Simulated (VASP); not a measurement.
Crystal: ReC3.

```
Re C
1.0
     0.00000    2.95721    2.95721
     2.95721    0.00000    2.95721
     2.95721    2.95721    0.00000
Re C
1 3
Direct
  0.00000 0.00000 0.00000
  0.25000 0.25000 0.25000
  0.75000 0.75000 0.75000
  0.50000 0.50000 0.50000
```

The cell was built by a generator and needn't be a form met in nature.

The cell isn't the ideal one: species swapped into the GaPd3 type (Fm-3m, No. 225).

```yaml
Program: VASP 6.6.1
Task: relaxation of cell and atoms
Functional: PBE
Potentials_or_basis: VASP PAW PBE potentials, release 64 (Re, C)
Cutoff: 600 eV
k_mesh: 6 × 6 × 6
Occupations: gaussian, width 0.1 eV
Spin: no spin polarisation
```

At the start: pressure -46.3 GPa; volume 12.93 Å³/atom.

Problem. How do energy, volume and symmetry change on relaxing?

Solution. Over 4 steps the energy falls by 864.0 meV/atom and the volume is 8.78 Å³/atom (-32.1 %); space group Fm-3m (No. 225, to 0.05 Å).

Step by step:
```
step  energy change (eV)  largest force (eV/Å)  pressure (GPa)  volume (Å³)
   1              0.0000                0.0000          -46.33        51.72
   2             -1.8949                0.0000           90.38        28.48
   3             -3.4536                0.0000           -2.56        35.39
   4             -3.4561                0.0000           -0.33        35.11
```

Final structure:
```xyz
4
Lattice="0.0000 2.5989 2.5989 2.5989 0.0000 2.5989 2.5989 2.5989 0.0000" Properties=species:S:1:pos:R:3 pbc="T T T"
Re    5.1978    2.5989    2.5989
C     1.2994    1.2994    1.2994
C     3.8983    3.8983    3.8983
C     2.5989    2.5989    2.5989
```

Caveat: the volume moved by over 15 % at a fixed basis, so the end points are rough.

The PBE cell relaxation behind this (4 atoms in its input) took 57 s of wall time on one MPI rank of Intel Xeon Platinum 8488C (Sapphire Rapids). The command was `mpirun -np 1 vasp_std > vasp.out`. The host was shared, so the time is rough.
